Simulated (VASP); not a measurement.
These are PBEsol GGA, VASP's PBE PAW potentials (set 64) (plane waves; VASP 6.6.1) values and carry that method's errors. For the alloy's cell: Run with 400 eV cut-off, 6×6×6 Γ-centred mesh, tetrahedra with Blöchl corrections, potentials Hg Se Cd.

| end member | E (eV/atom) | V (Å³/atom) | gap (eV) |
|---|---|---|---|
| CdSe (zinc blende) | -3.0875 | 28.09 | 0.48 |
| HgSe (zinc blende) | -2.4052 | 28.98 | 0.00 |

An ordered cell with a fraction 0.75 of the second end member relaxes to

```
CdHg3Se4
1.0
    6.12695     0.00000     0.00000
    0.00000     6.12695     0.00000
    0.00000     0.00000     6.12695
Hg Se Cd
3 4 1
Direct
  0.00000   0.00000   0.00000
  0.50000   0.50000   0.00000
  0.50000   0.00000   0.50000
  0.24884   0.25116   0.25116
  0.75116   0.74884   0.25116
  0.75116   0.25116   0.74884
  0.24884   0.74884   0.74884
  0.00000   0.50000   0.50000
```

Unless said otherwise, spin-orbit coupling is left out, though it shifts the bands of the heavy elements here.

Problem. Estimate the mixing energy, the deviation from a linear volume and the gap.

Solution. Its energy is -2.5727 eV/atom, so the mixing energy is 3 meV/atom. The volume of 28.75 Å³/atom lies -0.0 % from the linear mean. The cell is without a gap at this level.
